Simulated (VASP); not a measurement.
A convergence study with VASP on Re (hcp): a few settings are varied, all else stays as given below, so the limit is that of these other settings. The cell's lengths are 1 % over those of the tabulated start and one atom is moved, so it is off equilibrium.

```xyz
2
Lattice="1.3938 -2.4141 0.0000 1.3938 2.4141 0.0000 0.0000 0.0000 4.5046" Properties=species:S:1:pos:R:3 pbc="T T T"
Re     1.3938     0.8047     1.1261
Re     1.4544    -0.8047     3.3784
```

Calculation: PBEsol GGA, VASP's PBE PAW potentials (set 64) (plane waves; VASP 6.6.1). The last row used: 300 eV cut-off, 13×13×7 Γ-centred mesh, first-order Methfessel-Paxton smearing of 0.10 eV, potentials Re_pv.

Unless said otherwise, spin-orbit coupling is left out, though it shifts the bands of the heavy elements here. Energies of different potentials or hybrids have different zeros.

```
setting                    E (eV/atom)  pressure (GPa)  largest force (eV/Å)  plane waves
-------------------------  -----------  --------------  --------------------  -----------
ENCUT = 300, POTCAR Re        -13.3204          -16.64                 0.249          373
ENCUT = 400, POTCAR Re        -13.3348          -14.87                 0.254          568
ENCUT = 520, POTCAR Re             ___             ___                 0.254          833
ENCUT = 700, POTCAR Re        -13.3367          -14.77                 0.254         1295
ENCUT = 900, POTCAR Re        -13.3363          -14.75                 0.254         1880
ENCUT = 300, POTCAR Re_pv          ___             ___                   ___          373
```

### Question
What belongs in the gaps?

### Answer

- ENCUT = 520, POTCAR Re, E (eV/atom): -13.3358
- ENCUT = 520, POTCAR Re, pressure (GPa): -14.90
- ENCUT = 300, POTCAR Re_pv, E (eV/atom): -13.2936
- ENCUT = 300, POTCAR Re_pv, pressure (GPa): -14.59
- ENCUT = 300, POTCAR Re_pv, largest force (eV/Å): 0.260

Left out are rungs that failed or repeat a setting and relaxations that didn't move; long series are thinned to 24 rows.

The compound is Re in the hcp structure. The cell was not relaxed at this level, it is distorted from the ideal structure.
